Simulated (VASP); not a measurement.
A convergence study with VASP on Sn (diamond): one setting is varied, all else stays as given below, so the limit is that of these other settings. Each run relaxes cell and ions from the cell shown. The basis is that of the starting cell, so low cut-offs carry a Pulay error.

```xyz
2
Lattice="0.0000 3.2445 3.2445 3.2445 0.0000 3.2445 3.2445 3.2445 0.0000" Properties=species:S:1:pos:R:3 pbc="T T T"
Sn     0.0000     0.0000     0.0000
Sn     1.6222     1.6222     1.6222
```

Level of theory: LDA (Ceperley-Alder, Perdew-Zunger), VASP's LDA PAW potentials (set 64) (plane waves; VASP). The tightest run used: 700 eV cut-off, 6×6×6 Γ-centred mesh, Gaussian smearing of 0.050 eV, potentials Sn_d.

```
setting      relaxed volume (Å³/atom)  E (eV/atom)  plane waves
-----------  ------------------------  -----------  -----------
ENCUT = 200                    30.419      -4.5132          447
ENCUT = 250                    33.878      -4.4542          624
ENCUT = 300                    33.712      -4.4541          821
ENCUT = 350                    33.752      -4.4526         1032
```

Question: These are the cheaper rows. Estimate the results at ENCUT = 700, and how far the last row shown lies from them.

Answer: 
```json
[
 {"quantity": "relaxed volume (Å³/atom)", "tightest run": "33.996", "last row shown is off by": "-0.244"},
 {"quantity": "E (eV/atom)", "tightest run": "-4.4533", "last row shown is off by": "0.0007"}
]
```

Left out are rungs that failed or repeat a setting and relaxations that didn't move; long series are thinned to 24 rows.

The compound is Sn in the diamond structure, grey tin, stable below 13 °C.
